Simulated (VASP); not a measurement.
Output of a VASP run:

**OSZICAR**
```
...
DAV:   9    -0.362596058315E+02   -0.14362E+00   -0.11085E-01  2364   0.364E+00    0.806E-01
DAV:  10    -0.362542580670E+02    0.53478E-02   -0.21232E-02  2855   0.130E+00    0.445E-01
DAV:  11    -0.362555839370E+02   -0.13259E-02   -0.15153E-02  2901   0.114E+00    0.223E-01
DAV:  12    -0.362556100487E+02   -0.26112E-04   -0.35682E-03  2931   0.575E-01    0.583E-02
DAV:  13    -0.362556338015E+02   -0.23753E-04   -0.41295E-04  3364   0.198E-01    0.637E-02
DAV:  14    -0.362557427841E+02   -0.10898E-03   -0.55615E-05  2808   0.776E-02    0.408E-02
DAV:  15    -0.362556144726E+02    0.12831E-03   -0.23248E-04  3071   0.147E-01    0.651E-03
DAV:  16    -0.362556369500E+02   -0.22477E-04   -0.23466E-05  3089   0.535E-02    0.856E-03
DAV:  17    -0.362556355258E+02    0.14242E-05   -0.77080E-07  1675   0.102E-02    0.522E-03
DAV:  18    -0.362556369320E+02   -0.14062E-05   -0.80141E-07  1167   0.107E-02    0.125E-03
DAV:  19    -0.362556347095E+02    0.22225E-05   -0.20922E-07  1142   0.775E-03    0.228E-03
DAV:  20    -0.362556357852E+02   -0.10756E-05   -0.15744E-07  1122   0.501E-03    0.118E-03
DAV:  21    -0.362556354722E+02    0.31300E-06   -0.39772E-08  1112   0.333E-03
   1 F= -.36255635E+02 E0= -.36255693E+02  d E =-.362556E+02
       N       E                     dE             d eps       ncg     rms          rms(c)
DAV:   1    -0.364484334027E+02   -0.19280E+00   -0.86594E+00  2384   0.444E+01    0.349E+00
DAV:   2    -0.362539780220E+02    0.19446E+00   -0.70202E-01  2978   0.113E+01    0.146E+00
DAV:   3    -0.362258521774E+02    0.28126E-01   -0.20961E-01  3683   0.546E+00    0.513E-01
DAV:   4    -0.362361566045E+02   -0.10304E-01   -0.15140E-02  2794   0.139E+00    0.293E-01
DAV:   5    -0.362383820354E+02   -0.22254E-02   -0.29297E-03  3657   0.513E-01    0.233E-01
DAV:   6    -0.362402933921E+02   -0.19114E-02   -0.48803E-03  3887   0.586E-01    0.999E-02
DAV:   7    -0.362401368783E+02    0.15651E-03   -0.63807E-04  2885   0.300E-01    0.671E-02
DAV:   8    -0.362401541093E+02   -0.17231E-04   -0.12408E-04  2899   0.106E-01    0.350E-02
DAV:   9    -0.362401526977E+02    0.14116E-05   -0.89109E-05  3526   0.100E-01    0.257E-03
DAV:  10    -0.362401700305E+02   -0.17333E-04   -0.10358E-05  3235   0.398E-02    0.513E-03
DAV:  11    -0.362401693080E+02    0.72245E-06   -0.57521E-07  1193   0.102E-02
   2 F= -.36240169E+02 E0= -.36240263E+02  d E =0.154662E-01
       N       E                     dE             d eps       ncg     rms          rms(c)
DAV:   1    -0.363625468153E+02   -0.12238E+00   -0.40845E+00  2319   0.303E+01    0.263E+00
DAV:   2    -0.362672512931E+02    0.95296E-01   -0.29992E-01  2740   0.764E+00    0.961E-01
DAV:   3    -0.362519715710E+02    0.15280E-01   -0.97981E-02  3692   0.382E+00    0.420E-01
DAV:   4    -0.362579129139E+02   -0.59413E-02   -0.66966E-03  2827   0.965E-01    0.258E-01
DAV:   5    -0.362590504091E+02   -0.11375E-02   -0.15138E-03  3633   0.328E-01    0.178E-01
DAV:   6    -0.362599787071E+02   -0.92830E-03   -0.27206E-03  3724   0.450E-01    0.811E-02
DAV:   7    -0.362598925010E+02    0.86206E-04   -0.49124E-04  2620   0.253E-01    0.556E-02
DAV:   8    -0.362598949319E+02   -0.24310E-05   -0.65206E-05  2755   0.889E-02    0.311E-02
DAV:   9    -0.362599002660E+02   -0.53341E-05   -0.77411E-05  3117   0.764E-02    0.325E-03
DAV:  10    -0.362598971231E+02    0.31430E-05   -0.87505E-06  2841   0.366E-02    0.401E-03
DAV:  11    -0.362598973429E+02   -0.21987E-06   -0.23115E-07  1138   0.642E-03
   3 F= -.36259897E+02 E0= -.36259967E+02  d E =-.426187E-02
```

**OUTCAR**
```
------------------------ aborting loop because EDIFF is reached ----------------------------------------
  FORCE on cell =-STRESS in cart. coord.  units (eV):
  Direction    XX          YY          ZZ          XY          YZ          ZX
  --------------------------------------------------------------------------------------
  Total       -0.0045819     -0.0045819     -0.0045819      0.0000000      0.0000000     -0.0000000
  in kB       -0.3422330     -0.3422330     -0.3422330      0.0000000      0.0000000     -0.0000000
  external PRESSURE =      -0.3422330 kB  Pullay stress =       0.0000000 kB
  volume of cell :       21.45
      direct lattice vectors                 reciprocal lattice vectors
    -0.000000000  2.205304040  2.205304040    -0.226726107  0.226726107  0.226726107
     2.205304040  0.000000000  2.205304040     0.226726107 -0.226726107  0.226726107
     2.205304040  2.205304040 -0.000000000     0.226726107  0.226726107 -0.226726107
 POSITION                                       TOTAL-FORCE (eV/Angst)
 -----------------------------------------------------------------------------------
     -0.00000      0.00000      0.00000        -0.000000      0.000000     -0.000000
      2.20530      2.20530      2.20530         0.000000     -0.000000      0.000000
 -----------------------------------------------------------------------------------
    total drift:                                0.000000     -0.000000     -0.000000
  FREE ENERGIE OF THE ION-ELECTRON SYSTEM (eV)
  ---------------------------------------------------
  free  energy   TOTEN  =       -36.2598973429 eV

  energy  without entropy=      -36.2601050826  energy(sigma->0) =      -36.25996659

 reached required accuracy - stopping structural energy minimisation
```
(Selected blocks of OUTCAR.)

File POSCAR:
```
NbN
1
    0.0000000000     2.1950000000     2.1950000000
    2.1950000000     0.0000000000     2.1950000000
    2.1950000000     2.1950000000     0.0000000000
Nb N
1 1
Direct
  0.0000000000   0.0000000000   0.0000000000
  0.5000000000   0.5000000000   0.5000000000
```

### Question
Reconstruct the remaining input files.

### Answer
One answer among several that fit: the input of the run itself, r2SCAN meta-GGA, plane waves, VASP's PBE PAW potentials (set 64).

### INCAR
```
ALGO = Normal
EDIFF = 1E-6
EDIFFG = -0.01
ENCUT = 520
IBRION = 2
ISIF = 3
ISMEAR = 1
LASPH = .True.
LCHARG = .False.
LMAXMIX = 4
LMIXTAU = .True.
LREAL = .False.
LWAVE = .False.
METAGGA = R2SCAN
NELM = 100
NSW = 60
PREC = Accurate
SIGMA = 0.1
SYSTEM = NbN
```

File KPOINTS:
```
Automatic mesh
0
Gamma
13 13 13
0 0 0
```

POTCAR, in this order: Nb_sv N (PBE.64 set). Program: vasp_std.

The compound is NbN in the rock salt structure, the cubic δ form, which competes with hexagonal ones. This run relaxes it. Symmetry was kept, so distortions that lower it aren't found. VASP warned that the highest band is occupied, so more bands are needed.
